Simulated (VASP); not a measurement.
# SnS monolayer and its bilayer, part 2 of 2

Aim: relax SnS monolayer, place its levels against the vacuum, then find how two sheets stack and bind.

VASP 6.6.1, plane waves and PAW; the level of theory is named at each step.

So far. Step 9 (A rigid stacking): Energy at zero smearing: -19.35981 eV.

**10. A rigid stacking**

Input file INCAR:

```
SYSTEM = SnS
PREC = Normal
ENCUT = 350
EDIFF = 1E-05
NELM = 120
ISMEAR = 0
SIGMA = 0.03
LREAL = .FALSE.
ALGO = Fast
GGA = MK
AGGAC = 0
LUSE_VDW = .TRUE.
PARAM1 = 0.1234
PARAM2 = 1
LASPH = .TRUE.
NBANDS = 28
LORBIT = 11
LWAVE = .FALSE.
LCHARG = .FALSE.
KPAR = 4
IDIPOL = 3
LDIPOL = .TRUE.
DIPOL = 0.5 0.5 0.5
```

Input file POSCAR:

```
SnS
1.0
    4.1421318310      0.0000000000      0.0000000000
    0.0000000000      4.0561850646      0.0000000000
    0.0000000000      0.0000000000     25.9979052088
Sn S
4 4
Direct
    0.0869687100      0.0000000000      0.4403798100
    0.5869687100      0.5000000000      0.3269494200
    0.0869687100      0.5000000000      0.6730505800
    0.5869687100      0.0000000000      0.5596201900
    0.5330312900      0.5000000000      0.4258847000
    0.0330312900      0.0000000000      0.3414445300
    0.5330312900      0.0000000000      0.6585554700
    0.0330312900      0.5000000000      0.5741153000
```

Input file KPOINTS:

```
Automatic mesh
0
Gamma
7 8 1
0 0 0
```

The projector-augmented-wave data sets are Sn and S (PBE family, release 64).

The run is started by

```bash
$ mpirun -np 4 vasp_std
```

It took 90 s on 4 MPI ranks of AMD EPYC 7R43, shared host; peak memory 2 GiB.

Energy at zero smearing: -19.37268 eV.

**11. A rigid stacking**

INCAR is that of step 10.

Input file POSCAR:

```
SnS
1.0
    4.1421318310      0.0000000000      0.0000000000
    0.0000000000      4.0561850646      0.0000000000
    0.0000000000      0.0000000000     25.9979052088
Sn S
4 4
Direct
    0.0869687100      0.0000000000      0.4403798100
    0.5869687100      0.5000000000      0.3269494200
    0.5869687100      0.5000000000      0.6730505800
    0.0869687100      0.0000000000      0.5596201900
    0.5330312900      0.5000000000      0.4258847000
    0.0330312900      0.0000000000      0.3414445300
    0.0330312900      0.0000000000      0.6585554700
    0.5330312900      0.5000000000      0.5741153000
```

KPOINTS is that of step 10.

The run is started by

```bash
$ mpirun -np 4 vasp_std
```

Run time: 79 s. Hardware: 4 MPI ranks; peak memory 2.1 GiB; 5.1 min of CPU time.

Energy at zero smearing: -19.00440 eV.

**12. A rigid stacking**

INCAR is that of step 11.

Input file POSCAR:

```
SnS
1.0
    4.1421318310      0.0000000000      0.0000000000
    0.0000000000      4.0561850646      0.0000000000
    0.0000000000      0.0000000000     25.9979052088
Sn S
4 4
Direct
    0.0869687100      0.0000000000      0.4403798100
    0.5869687100      0.5000000000      0.3269494200
    0.9130312900      0.0000000000      0.6730505800
    0.4130312900      0.5000000000      0.5596201900
    0.5330312900      0.5000000000      0.4258847000
    0.0330312900      0.0000000000      0.3414445300
    0.4669687100      0.5000000000      0.6585554700
    0.9669687100      0.0000000000      0.5741153000
```

KPOINTS is that of step 11.

The run is started by

```bash
$ mpirun -np 4 vasp_std
```

Run time: 91 s. Hardware: 4 MPI ranks; peak memory 2.1 GiB.

Energy at zero smearing: -19.22902 eV.

**13. A rigid stacking**

INCAR is that of step 12.

Input file POSCAR:

```
SnS
1.0
    4.1421318310      0.0000000000      0.0000000000
    0.0000000000      4.0561850646      0.0000000000
    0.0000000000      0.0000000000     25.9979052088
Sn S
4 4
Direct
    0.0869687100      0.0000000000      0.4403798100
    0.5869687100      0.5000000000      0.3269494200
    0.4130312900      0.0000000000      0.6730505800
    0.9130312900      0.5000000000      0.5596201900
    0.5330312900      0.5000000000      0.4258847000
    0.0330312900      0.0000000000      0.3414445300
    0.9669687100      0.5000000000      0.6585554700
    0.4669687100      0.0000000000      0.5741153000
```

KPOINTS is that of step 12.

The run is started by

```bash
$ mpirun -np 4 vasp_std
```

Run time: 90 s. Hardware: 4 MPI ranks; peak memory 2 GiB.

Energy at zero smearing: -19.37259 eV.

**14. A rigid stacking**

INCAR is that of step 13.

Input file POSCAR:

```
SnS
1.0
    4.1421318310      0.0000000000      0.0000000000
    0.0000000000      4.0561850646      0.0000000000
    0.0000000000      0.0000000000     25.9979052088
Sn S
4 4
Direct
    0.0869687100      0.0000000000      0.4403798100
    0.5869687100      0.5000000000      0.3269494200
    0.9130312900      0.5000000000      0.6730505800
    0.4130312900      0.0000000000      0.5596201900
    0.5330312900      0.5000000000      0.4258847000
    0.0330312900      0.0000000000      0.3414445300
    0.4669687100      0.0000000000      0.6585554700
    0.9669687100      0.5000000000      0.5741153000
```

KPOINTS is that of step 13.

The run is started by

```bash
$ mpirun -np 4 vasp_std
```

The job ended after 1.9 min (4 MPI ranks; peak memory 2 GiB; 7.1 min of CPU time).

Energy at zero smearing: -19.33412 eV.

**15. A rigid stacking**

INCAR is that of step 14.

Input file POSCAR:

```
SnS
1.0
    4.1421318310      0.0000000000      0.0000000000
    0.0000000000      4.0561850646      0.0000000000
    0.0000000000      0.0000000000     25.9979052088
Sn S
4 4
Direct
    0.0869687100      0.0000000000      0.4403798100
    0.5869687100      0.5000000000      0.3269494200
    0.4130312900      0.5000000000      0.6730505800
    0.9130312900      0.0000000000      0.5596201900
    0.5330312900      0.5000000000      0.4258847000
    0.0330312900      0.0000000000      0.3414445300
    0.9669687100      0.0000000000      0.6585554700
    0.4669687100      0.5000000000      0.5741153000
```

KPOINTS is that of step 14.

The run is started by

```bash
$ mpirun -np 4 vasp_std
```

Wall time 80 s (4 MPI ranks); peak memory 2 GiB.

Energy at zero smearing: -19.09016 eV.

**16. Relaxing the bilayer**

The lowest stacking relaxes at the monolayer's lattice.

Changes to INCAR since step 15:

```diff
@@ -3,3 +3,3 @@
 ENCUT = 350
-EDIFF = 1E-05
+EDIFF = 1E-07
 NELM = 120
@@ -20,2 +20,8 @@
 KPAR = 4
+IBRION = 2
+NSW = 70
+ISIF = 2
+EDIFFG = -0.004
+POTIM = 0.8
+MAXMIX = 40
 IDIPOL = 3
```

Input file POSCAR:

```
SnS
1.0
    4.1421318310      0.0000000000      0.0000000000
    0.0000000000      4.0561850646      0.0000000000
    0.0000000000      0.0000000000     25.9979052088
Sn S
4 4
Direct
    0.0869687100      0.0000000000      0.4403798100
    0.5869687100      0.5000000000      0.3269494200
    0.0869687100      0.5000000000      0.6730505800
    0.5869687100      0.0000000000      0.5596201900
    0.5330312900      0.5000000000      0.4258847000
    0.0330312900      0.0000000000      0.3414445300
    0.5330312900      0.0000000000      0.6585554700
    0.0330312900      0.5000000000      0.5741153000
```

KPOINTS is that of step 15.

The run is started by

```bash
$ mpirun -np 4 vasp_std
```

Elapsed: 40 min, on 4 MPI ranks; peak memory 2.4 GiB.

Step by step (22 of 29):

```
step  energy less that of the first step (eV)  largest force (eV/Å)
   1                                   0.0000                0.1908
   2                                  -0.0068                0.0900
   4                                  -0.0107                0.0911
   5                                  -0.0181                0.1362
   6                                  -0.0271                0.2201
   8                                  -0.0286                0.2628
   9                                  -0.0298                0.2560
  10                                  -0.0332                0.2355
  12                                  -0.0469                0.1240
  13                                  -0.0441                0.1398
  14                                  -0.0489                0.1005
  16                                  -0.0521                0.0472
  17                                  -0.0511                0.1158
  18                                  -0.0525                0.0461
  20                                  -0.0532                0.0231
  21                                  -0.0534                0.0180
  22                                  -0.0534                0.0370
  24                                  -0.0536                0.0131
  25                                  -0.0537                0.0125
  26                                  -0.0537                0.0123
  28                                  -0.0539                0.0131
  29                                  -0.0539                0.0138
```

The atoms that moved most (Å):

```
atom      dx     dy      dz  length
  S8   0.004  0.000  -0.210   0.210
  S5   0.004  0.000   0.210   0.210
 Sn3  -0.013  0.000  -0.190   0.190
 Sn2  -0.013  0.000   0.190   0.190
 Sn1   0.008  0.000   0.154   0.154
 Sn4   0.008  0.000  -0.154   0.154
  S6   0.002  0.000   0.134   0.134
  S7   0.002  0.000  -0.134   0.134
```

The relaxed structure:

```xyz
8
Lattice="4.1421 0.0000 0.0000 0.0000 4.0562 0.0000 0.0000 0.0000 25.9979" Properties=species:S:1:pos:R:3
Sn    0.3679    0.0000   11.6027
Sn    2.4180    2.0281    8.6896
Sn    0.3469    2.0281   17.3083
Sn    2.4390    0.0000   14.3953
S     2.2116    2.0281   11.2819
S     0.1387    0.0000    9.0112
S     2.2098    0.0000   16.9867
S     0.1405    2.0281   14.7160
```

The stop cut the electronic loop of the last step short, so that step is set aside; the step before it may be unsound too where the loop had begun to diverge.

The run met its time limit with a largest force of 0.01 eV/Å at its last finished step, short of the threshold. The session accepts it under a looser, picked bar, without proof that a minimum is near.

**17. Levels and bands of the bilayer**

The same static run as for one sheet shows what the neighbour does to the levels.

Changes to INCAR since step 16:

```diff
@@ -3,3 +3,3 @@
 ENCUT = 350
-EDIFF = 1E-07
+EDIFF = 1E-06
 NELM = 120
@@ -20,8 +20,2 @@
 KPAR = 4
-IBRION = 2
-NSW = 70
-ISIF = 2
-EDIFFG = -0.004
-POTIM = 0.8
-MAXMIX = 40
 IDIPOL = 3
@@ -29 +23,4 @@
 DIPOL = 0.5 0.5 0.5
+LVHAR = .TRUE.
+LVACPOTAV = .TRUE.
+NEDOS = 1500
```

Input file POSCAR:

```
SnS
1.0
    4.1421318310      0.0000000000      0.0000000000
    0.0000000000      4.0561850646      0.0000000000
    0.0000000000      0.0000000000     25.9979052088
Sn S
4 4
Direct
    0.0888305465      0.0000000000      0.4462916837
    0.5837559147      0.5000000000      0.3342439380
    0.0837559147      0.5000000000      0.6657560620
    0.5888305465      0.0000000000      0.5537083163
    0.5339257571      0.5000000000      0.4339547107
    0.0334877816      0.0000000000      0.3466139037
    0.5334877816      0.0000000000      0.6533860963
    0.0339257571      0.5000000000      0.5660452893
```

KPOINTS is that of step 16.

Input file KPOINTS_OPT:

```
Line mode
14
Line-mode
Reciprocal
  0.00000000   0.00000000   0.00000000 GAMMA
 -0.50000000   0.00000000   0.00000000 X

 -0.50000000   0.00000000   0.00000000 X
 -0.50000000  -0.50000000   0.00000000 S

 -0.50000000  -0.50000000   0.00000000 S
  0.00000000  -0.50000000   0.00000000 Y

  0.00000000  -0.50000000   0.00000000 Y
  0.00000000   0.00000000   0.00000000 GAMMA

  0.00000000   0.00000000   0.00000000 GAMMA
 -0.50000000  -0.50000000   0.00000000 S
```

The run is started by

```bash
$ mpirun -np 4 vasp_std
```

It took 2.9 min on 4 MPI ranks; peak memory 2.1 GiB; 11 min of CPU time.

Numbers from this step:

| Item | Value |
| --- | --- |
| electronic cycles | 25 |
| free energy (TOTEN) | -19.43 eV |
| Fermi energy | -0.4562 eV |
| least gap on mesh and path | 0.9999 eV |
| least direct gap on mesh and path | 1.154 eV |
| vacuum levels | 4.007, 4.007 eV |
| ionisation potentials of the upper and lower face | 4.565, 4.565 eV |
| electron affinities of the upper and lower face | 3.565, 3.565 eV |

Electronic bands along the path, in eV, zero at the valence-band top; v1 is the highest filled band, c1 the lowest empty one:

```
          point     v4     v3     v2     v1    c1    c2    c3    c4
              Γ  -1.88  -1.88  -0.35  -0.33  1.00  2.38  3.37  3.45
0.46 of the way  -1.06  -0.89  -0.54  -0.48  1.52  1.88  2.69  2.84
              X  -0.68  -0.68  -0.27  -0.27  1.59  1.59  1.97  1.97
0.46 of the way  -1.65  -1.65  -1.12  -1.12  2.02  2.02  3.00  3.00
              S  -1.83  -1.83  -1.75  -1.75  3.02  3.02  3.33  3.33
0.54 of the way  -1.58  -1.40  -1.39  -1.31  1.97  2.15  2.80  2.93
              Y  -0.88  -0.54  -0.50  -0.03  1.57  1.70  1.70  1.75
0.46 of the way  -0.92  -0.70  -0.70  -0.56  1.64  1.90  2.28  2.50
              Γ  -1.88  -1.88  -0.35  -0.33  1.00  2.38  3.37  3.45
0.46 of the way  -1.12  -1.08  -0.51  -0.36  1.68  2.05  2.39  2.54
              S  -1.83  -1.83  -1.75  -1.75  3.02  3.02  3.33  3.33
```

Of the projections kept (Sn, S), the largest for each band there; the rest of the weight can lie on other orbitals:

```
point       v4       v3       v2       v1       c1       c2       c3       c4
    Γ   S 0.79   S 0.79   S 0.67   S 0.65  Sn 0.94  Sn 0.78  Sn 0.82  Sn 0.75
    X  Sn 0.60  Sn 0.60   S 0.51   S 0.51  Sn 0.74  Sn 0.74  Sn 0.65  Sn 0.65
    S   S 0.53   S 0.53   S 0.55   S 0.55  Sn 0.71  Sn 0.71  Sn 0.81  Sn 0.81
    Y   S 0.52  Sn 0.59  Sn 0.60  Sn 0.68  Sn 0.79  Sn 0.65  Sn 0.79  Sn 0.68
    Γ   S 0.79   S 0.79   S 0.67   S 0.65  Sn 0.94  Sn 0.78  Sn 0.82  Sn 0.75
    S   S 0.53   S 0.53   S 0.55   S 0.55  Sn 0.71  Sn 0.71  Sn 0.81  Sn 0.81
```

Zero at the Fermi level. Table of planar average of the electrostatic potential by height:

```
height (Å)  planar average of the electrostatic potential (eV)
       0.0                                                4.47
       0.5                                                4.47
       1.0                                                4.47
       1.5                                                4.47
       2.0                                                4.47
       2.5                                                4.47
       3.0                                                4.47
       3.5                                                4.47
       4.0                                                4.47
       4.5                                                4.46
       5.0                                                4.46
       5.5                                                4.46
       6.0                                                4.43
       6.5                                                4.35
       7.0                                                4.03
       7.5                                                2.81
       8.0                                               -1.89
       8.5                                               -9.07
       9.0                                               -13.4
       9.5                                               -5.75
      10.0                                                1.84
      10.5                                               0.125
      11.0                                               -10.1
      11.5                                               -12.9
      12.0                                               -5.66
      12.5                                               0.218
      13.0                                                2.90
      13.5                                               0.198
      14.0                                               -5.69
      14.5                                               -12.9
      15.0                                               -10.0
      15.5                                               0.158
      16.0                                                1.84
      16.5                                               -5.79
      17.0                                               -13.4
      17.5                                               -9.04
      18.0                                               -1.87
      18.5                                                2.82
      19.0                                                4.04
      19.5                                                4.35
      20.0                                                4.43
      20.5                                                4.46
      21.0                                                4.46
      21.5                                                4.46
      22.0                                                4.47
      22.5                                                4.47
      23.0                                                4.47
      23.5                                                4.47
      24.0                                                4.47
      24.5                                                4.47
      25.0                                                4.47
      25.5                                                4.47
```

Density of states in the PAW spheres, an atom over height of the layer and energy from the Fermi level.

Ten even steps from '0' (0.00 states/eV) to '9' (0.91 states/eV), each cell a mean:
```
00000000
00000000
23333332
67555576
22333322
24333342
49933994
47933974
35522553
46644664
34433443
23322332
22222222
11222211
11111111
10000001
00011000
51144115
61155116
92277229
51177115
10033001
```
Columns: height of the layer (Å) from 8.7 to 17.3 (not evenly spaced); rows upwards: energy from the Fermi level (eV) from -7.9 to 0.5.

The map of layer states is cut here 0.5 eV above the Fermi level, so it leaves out the states above that.

The vacuum level lies 4.56 eV above the highest filled level at the upper face; both faces agree, as the slab has next to no dipole.

The program found no field-free point at its default tolerance, but its printed level agrees with the flat part of the planar average.

**18. Derived quantities**

This step: monolayer and bilayer, optB86b-vdW; plane waves and PAW (VASP 6.6.1).

Derived from the runs above.

Numbers from this step:

| Quantity | Value |
| --- | --- |
| polarisability per area of the slab or monolayer | 0.4387 Å |
| gap with spin orbit | 1.366 eV |
| binding energy | -35.52 meV/Å² |
| interlayer gap | 2.793 Å |
| bilayer gap | 0.9999 eV |
| bilayer level below vacuum | 4.565 eV |
| lattice a | 4.142 Å |
| lattice b | 4.056 Å |
| thickness | 2.949 Å |
| monolayer gap | 1.376 eV |
| ionisation potential at the upper face | 4.683 eV |

VASP counts both for electrons: a positive EFIELD is a field along -c, and a positive dipole, in electrons times A, points along -c. Field, by row:

```
EFIELD (eV/Å)  dipole along z of the monolayer (e Å)  energy change of the monolayer (eV)
         -0.1                               -0.05119                            -0.002563
            0                                      0                                    0
          0.1                                0.05119                            -0.002563
```

Rigid sheets, 3.1 Å apart. Stackings, by row:

```
                              stacking  energy above the lowest (meV/Å²)
     same orientation, shift 0.00 0.50                                 0
turned by 180 degrees, shift 0.50 0.00                          0.004942
     same orientation, shift 0.50 0.00                            0.7657
turned by 180 degrees, shift 0.00 0.50                             2.295
     same orientation, shift 0.00 0.00                             7.902
turned by 180 degrees, shift 0.00 0.00                             8.551
turned by 180 degrees, shift 0.50 0.50                             16.82
     same orientation, shift 0.50 0.50                             21.92
```

The polarisability is the slope of the dipole against the field, as a volume for each unit of area.

**19. Results**

```yaml
lattice_a: 4.14 Å
monolayer_gap: 1.38 eV
gap_with_spin_orbit: 1.37 eV
binding_energy: -35.5 meV/Å²
interlayer_gap: 2.79 Å
bilayer_gap: 1.000 eV
polarisability_per_area_of_the_slab_or_monolayer: 0.439 Å
```

**Reading.** The monolayer relaxes to a = 4.142 Å and b = 4.056 Å and has a gap of 1.38 eV. The ionisation potential is 4.68 eV at both faces. Of 8 rigid stackings the lowest has the upper sheet in the same orientation and shifted by (0.00, 0.50) in cell vectors, and the highest lies 21.9 meV/Å² above it. Relaxed, the sheets lie 2.79 Å apart and bind by 35.5 meV/Å². The next stacking lies close, and only the lowest was relaxed, so the order could change. The second sheet narrows the gap, to 1.00 eV. All runs are without spin polarisation. The bilayer keeps the monolayer's lattice, and only high-symmetry stackings were tried. Semilocal gaps are too small. Levels against the vacuum, binding and the bilayer's gap are without spin-orbit coupling. A relaxation stopped short of its threshold, at a residual force of 0.01 eV/Å, so the energy of that state, where it is used, is an upper bound.

[Lines on the potential files, build, host, timing and source positions are cut from VASP's logs without a mark.]

[Logs are printed without paths, hosts, clocks, repeated set-up lines and the standing remarks that a program may print on its own settings, such as how far it seeks lower states.]

[Hosts, paths, dates, database ids (printed as entryN), source tags and the programs' standing remarks are cut or masked in the printed files.]

[Runs that stopped without an error message from VASP are left out.]

[In band tables of VASP the shares of atoms and orbitals are scaled to a sum of 1 inside the atoms' spheres.]
